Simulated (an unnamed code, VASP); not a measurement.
# Cross-check of TaS2 (2H-TaS2, 1 layer) between VASP and the unnamed code

Wanted: the spread between two codes on one cell, functional and k mesh. Of the first pair: The structure shown is the start of the unnamed-code relaxation below; VASP solves that cell, so the two are compared at the walk's first step.

Method: plane waves, with VASP 6.6.1 beside it; PBE, in the unnamed code.

## Step 1: The structure

The cell holds 3 atoms: 2 S and 1 Ta. Its edges and angles: a = 3.340 Å, b = 3.340 Å, c = 19.488 Å, α = 90.0°, β = 90.0°, γ = 120.0°. Vacuum lies along c.

## Step 2: unnamed code: relaxation, PBE

The unnamed code runs on its default PAW (the set named soft_2) files.

The two programs are compared at the cell with which this relaxation starts, whose forces are those of its first step.

input.yaml

```yaml
crystal:
  lattice:
    - [3.34, 0.0, 0.0]
    - [-1.67, 2.8925248486, 0.0]
    - [0.0, 0.0, 19.4879602444]
  atoms:
    - { symbol: S, position: [0.3333333333, 0.6666666667, 0.4105098686] }
    - { symbol: Ta, position: [0.0, 0.0, 0.5] }
    - { symbol: S, position: [0.3333333333, 0.6666666667, 0.5894901314] }
kpoints:
  mp_grid: { grid: [12, 12, 1] }
hamiltonian:
  xc: pbe
scf:
  occupations: { method: fermi_dirac, width: 0.05 }
  convergence: { dr2_threshold: 1.0e-08 }
efield:
  axis: 3
  dipole_correction: true
  ramp_position: 0.97
  ramp_width: 0.04
relax:
  f_tol: 0.01
  cell: { fix: [c, alpha, beta] }
output:
  write_potential: true
  write_density: true
  volumetric_format: npy
```

Launch:

```bash
$ dft run input.yaml --threads 4 --pin off --max-ram 8192MiB --backend cpu --events-out ev --progress --plain --runs-dir out
```

Numbers of over 12 decimals in the logs are rounded to 6 here.

What it wrote:

```text
Warning: relax.cell: scf.convergence.dr2_threshold = 1e-8 eV is looser than the 3e-10 eV advised for a relaxation that steers and ends on the stress (1e-10 eV for each atom of the cell: 3). What an SCF threshold leaves in a stress goes as its square root, and in the free energy as the threshold itself, and one threshold admits the most on a small cell: [figures from the program's tests cut] Set scf.convergence.dr2_threshold to 3e-10 eV or tighter. The threshold is an SCF's pass mark: one that does not reach it within its budget of iterations ends unconverged, or closes short of it on a stop that the run arms, and scf.convergence.dr2_threshold's page says what that costs each kind of run
Engine: dft, aarch64-unknown-linux-gnu
Pseudopotentials: kind: paw
Pseudopotential: S, paw, valence charge 6, recommended cutoff 420 eV (normal), S.paw
Pseudopotential: Ta, paw, valence charge 13, recommended cutoff 420 eV (normal), Ta.paw
Functional definition: PBE
  parameter kappa = 0.804
  parameter beta = 0.066725
  exchange = pbe_x(kappa = kappa, mu = beta*pi^2/3)
  correlation = pbe_c(beta = beta)
Crystal: 3 atoms, lattice volume = 188.274 Å³
Basis set: ecut = 420 eV, 3737 PW (Γ), exchange–correlation on 48×48×270 points (8 copies of the dense FFT grid, shifted against one another)
Bands: 17, of which v1, the nominal top of the filled ones, is band 13 counted from 1 (12 counted from 0)
Symmetry: 6 space group operations
k-points: 19 of 144 (time reversal used)
Non-local potential: S, projectors of the file, l = 0: 2, l = 1: 2, l = 2: 2
Non-local potential: Ta, projectors of the file, l = 0: 3, l = 1: 2, l = 2: 2, l = 3: 1
PAW form: soft (Blöchl's): semilocal exchange-correlation on the pseudo side does not see the compensation charge
PAW one-centre angular grid: S, 110 points (default); XC on 64 Gauss nodes
PAW one-centre angular grid: Ta, 590 points (default); XC on 64 Gauss nodes
Initial density: superposition of atomic densities (neutral atoms: chi_scale 0, normalization atom), corrected by the library's trained network
Initial wavefunctions: pseudopotential atomic-orbital guess
Functional: x = pbe(κ = 0.804, μ = 0.219515), c = pbe(β = 0.066725)
SCF iter   1: F=—  HF=-11739.063327 eV  |F-HF|=—  |Δ(HF+E_count)|=         —  Δρ=2.53e-3  dr2=3.19e-2  ethr=1.77e-3  p=0.000 e·Å  D=2.81e-4 V/Å  ΔV_dip=-0.01 eV  dr2_dipole=9.52e-7  V_vac-E_F(+/−)=5.64/5.65 eV  ⟨swp⟩=9.0  Hψ=2106  notcnv=0
efield: sawtooth ramp at fractional position 0.9700 (set: `efield.ramp_position`, or a place that a band, a saddle search or an elastic batch's reference lends), width 0.0400; the density the first Hamiltonian is built on has a dipole p = 0.000 e·Å; the dipole correction subtracts the counter field D = 2.81e-4 V/Å, which shifts the + side's vacuum level by -0.01 eV against the − side's; the planar-averaged density in the ramp window peaks in size at 3.3e-5 e/Å³
preconditioner: auto → LDOS  [metal: Δε(μ)=0.075 eV  Ē_g=7.992 eV  σ=0.050 eV  W_gap=0.36  n_scr=12 (ndim 8)  ℏωp=11.2 eV  f_vac=0.640  D(μ)=2.67/eV (n_scr^D=8)  β→1.0]
SCF iter   2: F=—  HF=-11739.069080 eV  |F-HF|=—  |Δ(HF+E_count)|=   5.75e-3  Δρ=9.38e-4  dr2=1.37e-3  ethr=1.27e-4  p=-0.000 e·Å  D=-6.80e-5 V/Å  ΔV_dip=0.00 eV  dr2_dipole=8.58e-8  V_vac-E_F(+/−)=5.88/5.88 eV  ⟨swp⟩=2.3  Hψ=656  notcnv=0
SCF iter   3: F=—  HF=-11739.069297 eV  |F-HF|=—  |Δ(HF+E_count)|=   2.17e-4  Δρ=4.34e-4  dr2=1.16e-3  ethr=5.47e-6  p=0.000 e·Å  D=1.03e-5 V/Å  ΔV_dip=-0.00 eV  dr2_dipole=5.00e-9  V_vac-E_F(+/−)=5.85/5.85 eV  ⟨swp⟩=2.6  Hψ=536  notcnv=0
SCF iter   4: F=—  HF=-11739.069242 eV  |F-HF|=—  |Δ(HF+E_count)|=   5.52e-5  Δρ=1.33e-4  dr2=3.76e-5  ethr=4.63e-6  p=-0.000 e·Å  D=-7.90e-6 V/Å  ΔV_dip=0.00 eV  dr2_dipole=2.14e-10  V_vac-E_F(+/−)=5.87/5.87 eV  ⟨swp⟩=2.2  Hψ=442  notcnv=0
SCF iter   5: F=—  HF=-11739.069128 eV  |F-HF|=—  |Δ(HF+E_count)|=   1.14e-4  Δρ=4.82e-5  dr2=5.20e-6  ethr=1.50e-7  p=-0.000 e·Å  D=-1.10e-6 V/Å  ΔV_dip=0.00 eV  dr2_dipole=1.06e-10  V_vac-E_F(+/−)=5.87/5.87 eV  ⟨swp⟩=2.3  Hψ=523  notcnv=0
SCF iter   6: F=—  HF=-11739.069101 eV  |F-HF|=—  |Δ(HF+E_count)|=   2.70e-5  Δρ=1.06e-5  dr2=1.26e-7  ethr=2.08e-8  p=-0.000 e·Å  D=-2.83e-6 V/Å  ΔV_dip=0.00 eV  dr2_dipole=9.69e-13  V_vac-E_F(+/−)=5.87/5.87 eV  ⟨swp⟩=2.0  Hψ=479  notcnv=0
SCF iter   7: F=—  HF=-11739.069101 eV  |F-HF|=—  |Δ(HF+E_count)|=   4.66e-7  Δρ=3.00e-6  dr2=1.14e-8  ethr=5.04e-10  p=-0.000 e·Å  D=-2.51e-6 V/Å  ΔV_dip=0.00 eV  dr2_dipole=9.33e-13  V_vac-E_F(+/−)=5.87/5.87 eV  ⟨swp⟩=2.8  Hψ=670  notcnv=0
[...]
SCF iter   6: F=—  HF=-11739.565988 eV  |F-HF|=—  |Δ(HF+E_count)|=   3.40e-5  Δρ=2.61e-6  dr2=1.14e-8  ethr=9.57e-10  p=-0.000 e·Å  D=-2.96e-6 V/Å  ΔV_dip=0.00 eV  dr2_dipole=5.44e-13  V_vac-E_F(+/−)=5.93/5.93 eV  ⟨swp⟩=2.3  Hψ=547  notcnv=0
SCF iter   7: F=-11739.565988 eV  HF=-11739.565988 eV  |F-HF|=1.26e-8  |Δ(HF+E_count)|=   3.11e-8  Δρ=9.12e-7  dr2=1.23e-9  ethr=4.00e-11  p=-0.000 e·Å  D=-2.67e-6 V/Å  ΔV_dip=0.00 eV  dr2_dipole=3.26e-13  V_vac-E_F(+/−)=5.93/5.93 eV  ⟨swp⟩=9.4  Hψ=2131  notcnv=0
SCF 3 converged in 7 iterations: F = -11739.565988 eV  dr2 = 1.23e-9
relax step   3: F+E_penalty+E_count = -11739.56598849 eV  Δ(F+E_penalty+E_count) = -4.417e-3 eV  max|allowed force component| = 6.684e-2 eV/Å  Δτ_max = 0.0170 Å  P = -0.142 GPa  Ω = 188.683 Å³  energy of the carried Pulay correction = -1.711e-5 eV  fix = [c, alpha, beta]  reactions: c -0.179 GPa  (7 SCF iters, accepted)
[...]
relax step   4: F+E_penalty+E_count = -11739.56632255 eV  Δ(F+E_penalty+E_count) = -3.341e-4 eV  max|allowed force component| = 2.157e-3 eV/Å  Δτ_max = 0.0029 Å  P = -0.002 GPa  Ω = 188.362 Å³  energy of the carried Pulay correction = -3.697e-6 eV  fix = [c, alpha, beta]  reactions: c -0.007 GPa  (5 SCF iters, accepted)
[...]
relax step   5: F+E_penalty+E_count = -11739.56632470 eV  Δ(F+E_penalty+E_count) = -2.144e-6 eV  max|allowed force component| = 2.130e-3 eV/Å  Δτ_max = 0.0000 Å  P = -0.001 GPa  Ω = 188.362 Å³  fix = [c, alpha, beta]  reactions: c -0.006 GPa  stress off target by 1.86e-3 GPa on what of the cell is left free  SCF on the basis re-selected at this cell (its energy is not comparable with the rows above)  (3 SCF iters)
basis re-selected at this cell: Δ(F+E_penalty+E_count) = -2.144e-6 eV, ΔP = +0.001 GPa vs the last step (what re-selecting the basis moved, of the pressure what is left beyond the Pulay correction that the steps carried, after the strain that the cell walked since its last selection, with what the two solves' SCF thresholds leave and, on support functions, any second-order correction that the steps lacked; it is no m [...]
SCF converged after 3 iterations
Free energy (F): -11739.566325 eV
Harris-Foulkes:  -11739.566325 eV  (|F-HF|=2.84e-9)
Internal energy: -11739.546913 eV  (E = F + TS)
E sigma→0 (E₀):  -11739.556619 eV
Entropy (-TS):   -0.019412 eV (-6.471 meV/atom)
Fermi energy:    -1.129693 eV
Dipole field:    D = -0.000002 V/Å  (p = -0.000002 e·Å, saw-weighted, corrected)
Work function:   Φ+ = 5.9272 eV   Φ− = 5.9272 eV
Levels:          The Fermi level and band energies are counted from a zero that moves with the ramp; work functions are not
--- Per-component energies (eV) ---
  E_band       = -458.743819
  E_kinetic    = 579.232000
  E_local      = -12686.900201  (includes V_loc(G=0)·N_el)
  E_nonlocal   = 70.958214
  E_hartree    = 6039.952310
  E_xc         = -412.787069
  E_vxc        = -379.021024  (∫ρ·V_xc dr)
  E_paw        = -9597.138042  (= ΣΔE_a)
  E_vpaw       = -122.917295  (= ΣTr[D̂ρ^β])
  E_aug_tail   = 0.000157  (compensation charges beyond the density's cutoff)
  E_efield     = 0.000000  (sawtooth field / dipole correction)
  E_vefield    = 0.000010  (∫n·V_field dr)
  E_ewald      = 4267.135717
  E_smearing   = -0.019412  (= −TS)
  E_closure    = -0.000000  (closes the sum)
  Σ components = -11739.566325   (vs F -11739.566325, Δ=0.00e0)
--- Forces (eV/Å), atoms counted from 1 ---
  atom   1  S      0.00000000     0.00000000     0.00212284
  atom   2  Ta     0.00000000    -0.00000000     0.00000648
  atom   3  S      0.00000000     0.00000000    -0.00212963
  max |Σ_I F_I| component: 3.19e-7 eV/Å
--- Stress (GPa, compression-positive) ---
        0.001860       0.000000      -0.000000
        0.000000       0.001860       0.000000
       -0.000000       0.000000      -0.005664
  P = ⅓ Tr σ = -0.0006 GPa (-0.006 kbar)
--- Band table (eV; the first three rows and the last of 19) ---
  k-point 0: bands = [... 9 lower, -2.6570, -2.4494, -2.4494, -0.1002, 2.0985, 2.0985, 2.1941, 2.1941]
  k-point 1: bands = [... 9 lower, -3.0746, -2.6049, -2.2310, -0.2020, 2.0315, 2.0455, 2.1315, 2.3055]
  k-point 2: bands = [... 9 lower, -3.2512, -2.9720, -2.2104, -0.5649, 1.8632, 2.0098, 2.1212, 2.7989]
  k-point 18: bands = [... 9 lower, -4.5922, -3.8452, -2.8841, -0.4551, 1.2024, 3.1117, 3.5659, 4.6571]
--- Relaxed structure (4 steps of the walk, 4 accepted, 1 SCFs on fresh bases) ---
  F+E_penalty+E_count = -11739.56632470 eV   max|allowed force component| = 2.130e-3 eV/Å   (the final SCF, on the basis selected at the relaxed cell)
  cell:  # Å, volume = 188.3621 Å³
    - [3.340783, 0.0, 0]
    - [-1.670391, 2.893203, 0]
    - [0, 0, 19.4879602444]
  atoms:
    - { symbol: S, position: [0.333333, 0.666667, 0.419786] }
    - { symbol: Ta, position: [0, -2.8783559898885975e-17, 0.500000] }
    - { symbol: S, position: [0.333333, 0.666667, 0.580214] }
```

Elapsed: 6 s, on 4 threads of Arm Neoverse V2, shared host; peak memory 0.45 GiB.

In the SCF lines HF is the Harris–Foulkes energy and dr2 the Hartree energy of the density residual, in eV; the loop may stop once dr2 is under the threshold and the program's other checks hold. Hψ counts applications of the Hamiltonian.

## Step 3: VASP: single point, PBE, start cell, pair 1

The same cell, functional, mesh and smearing now go to VASP, with its own data sets.

Lines of VASP's logs that name or quote its potential files are left out.

INCAR

```
SYSTEM = TaS2
PREC = Accurate
ENCUT = 400
EDIFF = 1E-06
NELM = 120
ISMEAR = -1
SIGMA = 0.05
LREAL = .FALSE.
ALGO = Normal
GGA = PE
NBANDS = 17
LASPH = .TRUE.
LORBIT = 11
LWAVE = .FALSE.
LCHARG = .FALSE.
ISIF = 2
LDIPOL = .TRUE.
IDIPOL = 3
DIPOL = 0.5 0.5 0.5
LVHAR = .TRUE.
GGA_COMPAT = .FALSE.
NELMDL = -8
```

POSCAR

```
TaS2
1.0
    3.3400000000      0.0000000000      0.0000000000
   -1.6700000000      2.8925250000      0.0000000000
    0.0000000000      0.0000000000     19.4879600000
S Ta
2 1
Direct
    0.3333333333      0.6666666667      0.4105098738
    0.3333333333      0.6666666667      0.5894901262
    0.0000000000      0.0000000000      0.5000000000
```

KPOINTS

```
Automatic mesh
0
Gamma
12 12 1
0 0 0
```

PAW data sets: S and Ta_pv (PBE family, release 64).

Launch:

```bash
$ mpirun -np 1 vasp_std
```

What it wrote:

```text
[banner, memory and clock lines left out]
running    1 mpi-ranks, on    1 nodes
 distrk:  each k-point on    1 cores,    1 groups
 distr:  one band on    1 cores,    1 groups

 POSCAR found type information on POSCAR S Ta
 POSCAR found :  2 types and       3 ions
 LDA part: xc-table for (Slater+PW92), standard interpolation
 POSCAR, INCAR and KPOINTS ok, starting setup
 FFT: planning ... GRIDC
 FFT: planning ... GRID_SOFT
 FFT: planning ... GRID
 WAVECAR not read
 entering main loop
       N       E                     dE             d eps       ncg     rms          rms(c)
DAV:   1     0.110227172923E+03    0.11023E+03   -0.95313E+03   798   0.835E+02
DAV:   2    -0.134776045900E+02   -0.12370E+03   -0.12159E+03   868   0.192E+02
DAV:   3    -0.244200828741E+02   -0.10942E+02   -0.10855E+02   924   0.569E+01
DAV:   4    -0.245980699144E+02   -0.17799E+00   -0.17754E+00   922   0.823E+00
DAV:   5    -0.246037488566E+02   -0.56789E-02   -0.56730E-02   915   0.138E+00
DAV:   6    -0.246039819422E+02   -0.23309E-03   -0.23304E-03   890   0.272E-01
DAV:   7    -0.246039931241E+02   -0.11182E-04   -0.11182E-04   964   0.579E-02
DAV:   8    -0.246039937557E+02   -0.63156E-06   -0.63154E-06   823   0.134E-02    0.152E+01
DAV:   9    -0.229882559151E+02    0.16157E+01   -0.10774E+01   747   0.173E+01    0.842E+00
DAV:  10    -0.228254371509E+02    0.16282E+00   -0.27616E+00   758   0.767E+00    0.356E+00
DAV:  11    -0.227333370303E+02    0.92100E-01   -0.60226E-01   805   0.437E+00    0.799E-01
DAV:  12    -0.227312566372E+02    0.20804E-02   -0.19560E-02   804   0.943E-01    0.411E-01
DAV:  13    -0.227293873079E+02    0.18693E-02   -0.77388E-03   825   0.560E-01    0.834E-02
DAV:  14    -0.227292053473E+02    0.18196E-03   -0.89311E-04   857   0.194E-01    0.766E-02
[...]
DAV:  19    -0.227293155908E+02   -0.54729E-04   -0.17426E-05   807   0.206E-02    0.527E-03
DAV:  20    -0.227293398275E+02   -0.24237E-04   -0.38948E-06   812   0.860E-03    0.545E-03
DAV:  21    -0.227293524521E+02   -0.12625E-04   -0.21340E-06   705   0.677E-03    0.498E-03
DAV:  22    -0.227293712992E+02   -0.18847E-04   -0.94867E-07   681   0.338E-03    0.239E-03
DAV:  23    -0.227293823714E+02   -0.11072E-04   -0.57398E-07   705   0.254E-03    0.351E-03
DAV:  24    -0.227293859663E+02   -0.35950E-05   -0.13308E-07   667   0.145E-03    0.115E-03
DAV:  25    -0.227293872908E+02   -0.13245E-05   -0.47266E-08   482   0.766E-04    0.373E-04
DAV:  26    -0.227293878973E+02   -0.60648E-06   -0.26743E-08   531   0.541E-04
   1 F= -.22729388E+02 E0= -.22718320E+02  d E =-.221364E-01
```

(Continued in part 2 of 2.)

[Lines on the potential files, build, host, timing and source positions are cut from VASP's logs without a mark.]

[Logs are printed without paths, hosts, clocks, repeated set-up lines and the standing remarks that a program may print on its own settings, such as how far it seeks lower states.]

[Hosts, paths, dates, database ids (printed as entryN), source tags and the programs' standing remarks are cut or masked in the printed files.]

[VASP runs that did not converge can be left out without a line of their own.]
